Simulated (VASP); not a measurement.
```yaml
crystal:
  lattice:
    - [0.00000, 2.31182, 2.31182]
    - [2.31182, 0.00000, 2.31182]
    - [2.31182, 2.31182, 0.00000]
  atoms:
    - { symbol: Li, position: [0.25000, 0.25000, 0.25000] }
    - { symbol: Li, position: [0.75000, 0.75000, 0.75000] }
    - { symbol: O, position: [0.96756, 0.96756, 0.03244] }
```

All values below come from PBE GGA, VASP's PBE PAW potentials (set 64) (plane waves; VASP). Settings: 600 eV cut-off, 10×10×10 Γ-centred mesh, Gaussian smearing of 0.050 eV, potentials Li_sv O.

Question: What does the run give for the energy per atom (σ→0), pressure, largest force, band gap (on the k-mesh) with the smallest direct gap where there is one?

Answer: 
The band gap (on the k-mesh) is 4.91 eV. The smallest direct gap (on the k-mesh) is 5.20 eV and the energy per atom (σ→0) comes out as -4.764 eV/atom. The pressure comes out as 1.00 GPa and the largest force is 0.761 eV/Å.

Total energies compare only between runs with the same potentials, cut-off and functional.

The compound is Li2O in the antifluorite structure. This cell was strained or had an atom moved on purpose.
